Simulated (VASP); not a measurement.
# AgPt3 (Pm-3m) in VASP: notebook, part 2 of 2

VASP 6.6.1. The steps go on from the part before.

## (4) Relaxation of cell and atoms, PBEsol

This run uses another cell than the first one, of 28.98 Å³/atom.

File INCAR:

```
ALGO     = Normal         # electronic algorithm
EDIFF    = 1E-7           # SCF threshold, eV
EDIFFG   = -0.03          # ionic threshold
ENCUT    = 500            # plane-wave cutoff, eV
GGA      = PS             # functional
GGA_COMPAT= F            
IBRION   = 2              # ionic algorithm
ISIF     = 3              # what is computed and relaxed
ISMEAR   = 0              # smearing method
LASPH    = T              # aspherical terms in the spheres
LCHARG   = F              # write CHGCAR
LREAL    = F              # projectors in reciprocal space
LWAVE    = F              # write WAVECAR
NELM     = 120            # most SCF steps
NELMIN   = 4            
NSW      = 80             # ionic steps
PREC     = Accurate       # precision mode
SIGMA    = 0.05           # smearing width, eV
```

File KPOINTS:

```
k-points
0
Gamma
  4 4 4
```

File POSCAR:

```
AgPt3
1.0
    4.8756987130      0.0000000000      0.0000000000
    0.0000000000      4.8756987130      0.0000000000
    0.0000000000      0.0000000000      4.8756987130
Ag Pt
1 3
Direct
    0.0000000000      0.0000000000      0.0000000000
    0.5000000000      0.0000000000      0.0000000000
    0.0000000000      0.0000000000      0.5000000000
    0.0000000000      0.5000000000      0.0000000000
```

Potentials or basis: VASP PAW PBE potentials, release 64 (Ag, Pt).

Command:

```sh
$ cat potpaw_PBE.64/Ag/POTCAR potpaw_PBE.64/Pt/POTCAR > POTCAR
$ mpirun -np 1 vasp_std > vasp.out
```

OUTCAR:

```text
EDIFF = 1E-7
   EDIFFG = -0.03
   ENCUT = 500
   GGA = PS
   IBRION = 2
   ISIF = 3
   ISMEAR = 0
   LASPH = T
   LREAL = F
   NELM = 120
   NELMIN = 4
   NSW = 80
   PREC = Accurate

 ion  position               nearest neighbor table
   1  0.000  0.000  0.000-   2 2.44   3 2.44   4 2.44   3 2.44   4 2.44   2 2.44
   2  0.500  0.000  0.000-   1 2.44   1 2.44   4 3.45   3 3.45   4 3.45   3 3.45   3 3.45   4 3.45
                             3 3.45   4 3.45
   3  0.000  0.000  0.500-   1 2.44   1 2.44   4 3.45   2 3.45   2 3.45   4 3.45   4 3.45   4 3.45
                             2 3.45   2 3.45
   4  0.000  0.500  0.000-   1 2.44   1 2.44   3 3.45   3 3.45   2 3.45   2 3.45   3 3.45   3 3.45
                             2 3.45   2 3.45

  LATTYP: Found a simple cubic cell.
 ALAT       =     4.8756987130

  Lattice vectors:

 A1 = (   4.8756987130,   0.0000000000,   0.0000000000)
 A2 = (   0.0000000000,   4.8756987130,   0.0000000000)
 A3 = (   0.0000000000,   0.0000000000,   4.8756987130)

Analysis of symmetry for initial positions (statically):
=====================================================================
 Subroutine PRICEL returns:
 Original cell was already a primitive cell.

 Routine SETGRP: Setting up the symmetry group for a
 simple cubic supercell.

 Subroutine GETGRP returns: Found 48 space group operations
 (whereof 48 operations were pure point group operations)
 out of a pool of 48 trial point group operations.

The static configuration has the point symmetry O_h .

Analysis of symmetry for dynamics (positions and initial velocities):
=====================================================================
 Subroutine PRICEL returns:
 Original cell was already a primitive cell.

 Routine SETGRP: Setting up the symmetry group for a
 simple cubic supercell.
[... 168 lines left out ...]
      2.43785      0.00000      0.00000         0.000000      0.000000      0.000000
      0.00000      0.00000      2.43785         0.000000      0.000000      0.000000
      0.00000      2.43785      0.00000         0.000000      0.000000      0.000000
 -----------------------------------------------------------------------------------
    total drift:                                0.000000      0.000000     -0.000000

  FREE ENERGIE OF THE ION-ELECTRON SYSTEM (eV)
  ---------------------------------------------------
  free  energy   TOTEN  =       -14.6815366500 eV

  energy  without entropy=      -14.6726414782  energy(sigma->0) =      -14.67708906

--------------------------------------- Ionic step        2  -------------------------------------------

 number of electron      40.9999986 magnetization

 Free energy of the ion-electron system (eV)
  ---------------------------------------------------
  ext. energy  EPLUGINS =         0.00000000
  ---------------------------------------------------
  free energy    TOTEN  =       -14.68158577 eV

  energy without entropy =      -14.67265968  energy(sigma->0) =      -14.67712273

 E-fermi :   2.1647     XC(G=0):  -9.3230

 val. band max:        2.1400759046   @ k =   0.2500   0.2500   0.2500
 cond. band min:       2.1832233819   @ k =   0.5000   0.2500   0.0000
 fundamental gap:      0.0431474772
 Fermi energy:         2.1646802868

 k-point     1 :       0.0000    0.0000    0.0000
  band No.  band energies     occupation
      1      -4.4427      2.00000
      2      -4.4427      2.00000
      3      -4.1697      2.00000
      4      -3.4512      2.00000
      5      -3.4512      2.00000
      6      -3.4512      2.00000
[... 259 lines left out ...]
     23       3.6885      0.00000
     24       3.6885      0.00000

------------------------ aborting loop because EDIFF is reached ----------------------------------------

  FORCE on cell =-STRESS in cart. coord.  units (eV):
  Direction    XX          YY          ZZ          XY          YZ          ZX
  --------------------------------------------------------------------------------------
  -------------------------------------------------------------------------------------
  Total        0.1112500      0.1112500      0.1112500      0.0000000      0.0000000     -0.0000000
  in kB        1.5450402      1.5450402      1.5450402      0.0000000      0.0000000     -0.0000000
  external PRESSURE =       1.5450402 kB  Pullay stress =       0.0000000 kB

 VOLUME and BASIS-vectors are now :
 -----------------------------------------------------------------------------
  energy-cutoff  :      500.00
  volume of cell :      115.36
      direct lattice vectors                 reciprocal lattice vectors
     4.868071755  0.000000000 -0.000000000     0.205420144 -0.000000000 -0.000000000
     0.000000000  4.868071755 -0.000000000     0.000000000  0.205420144  0.000000000
     0.000000000  0.000000000  4.868071755     0.000000000  0.000000000  0.205420144

 POSITION                                       TOTAL-FORCE (eV/Angst)
 -----------------------------------------------------------------------------------
      0.00000      0.00000      0.00000        -0.000000      0.000000      0.000000
      2.43404      0.00000     -0.00000        -0.000000      0.000000      0.000000
      0.00000      0.00000      2.43404         0.000000      0.000000      0.000000
      0.00000      2.43404     -0.00000         0.000000      0.000000      0.000000
 -----------------------------------------------------------------------------------
    total drift:                                0.000000      0.000000     -0.000000

  FREE ENERGIE OF THE ION-ELECTRON SYSTEM (eV)
  ---------------------------------------------------
  free  energy   TOTEN  =       -14.6815857667 eV

  energy  without entropy=      -14.6726596849  energy(sigma->0) =      -14.67712273

 reached required accuracy - stopping structural energy minimisation
```

CONTCAR:

```text
AgPt3
   1.00000000000000
     4.8680717551707513    0.0000000000000000   -0.0000000000000000
     0.0000000000000000    4.8680717551707513   -0.0000000000000000
     0.0000000000000000    0.0000000000000000    4.8680717551707513
  Ag              Pt
     1     3
Direct
     0.0000000000000000    0.0000000000000000    0.0000000000000000
     0.5000000000000000    0.0000000000000000    0.0000000000000000
     0.0000000000000000    0.0000000000000000    0.5000000000000000
     0.0000000000000000    0.5000000000000000    0.0000000000000000

  0.00000000E+00  0.00000000E+00  0.00000000E+00
  0.00000000E+00  0.00000000E+00  0.00000000E+00
  0.00000000E+00  0.00000000E+00  0.00000000E+00
  0.00000000E+00  0.00000000E+00  0.00000000E+00
```

Wall time 49 s (1 thread of Intel Xeon 8481C, shared host); peak memory 0.22 GiB.

Results:

```
Free energy                           : -14.6816 eV
Relaxed volume                        : 28.84 Å³/atom
Relaxed cell                          : a = 4.868 Å, b = 4.868 Å, c = 4.868 Å, α = 90.00°, β = 90.00°, γ = 90.00°
Space group after relaxing (to 0.1 Å) : Pm-3m (No. 221)
Energy gained by relaxing             : 0.0 meV/atom
Ionic steps                           : 2
Pressure after relaxing               : 0.2 GPa
Band gap on the k mesh                : zero (an odd number of electrons rules out a gap without spin polarisation)
```

Final structure:
```
CELL_PARAMETERS angstrom
4.86807 0.00000 0.00000
0.00000 4.86807 0.00000
0.00000 0.00000 4.86807
ATOMIC_POSITIONS crystal
Ag 0.00000 0.00000 0.00000
Pt 0.50000 0.00000 0.00000
Pt 0.00000 0.00000 0.50000
Pt 0.00000 0.50000 0.00000
```

Caveat: the PAW data sets were made with another functional, which shifts forces and pressure a little; spin-orbit coupling is left out, which moves the levels of the heavy elements.

## (5) Summary

```csv
cell,k mesh,gap on the mesh (eV),pressure (GPa),relaxed volume (Å³/atom)
"relaxed from a = 3.900 Å, 4 atoms, atomic positions A",5 × 5 × 5,none,-0.3,15.33
"relaxed from a = 3.943 Å, 4 atoms, atomic positions A",5 × 5 × 5,none,0.0,15.31
"relaxed from a = 4.876 Å, 4 atoms, atomic positions B",4 × 4 × 4,none,0.2,28.84
```

Alike in all rows: task relaxation of cell and atoms; level PBEsol; potentials or basis VASP PAW PBE potentials, release 64 (Ag, Pt); no spin polarisation; cutoff (eV) 500; smearing gaussian 0.05 eV.

Caveats: the PAW data sets were made with another functional, which shifts forces and pressure a little; spin-orbit coupling is left out, which moves the levels of the heavy elements.

Absolute energies hang on the potentials; compare differences alone.

The gap in the log of VASP goes by the Fermi energy; the results here count the filled bands.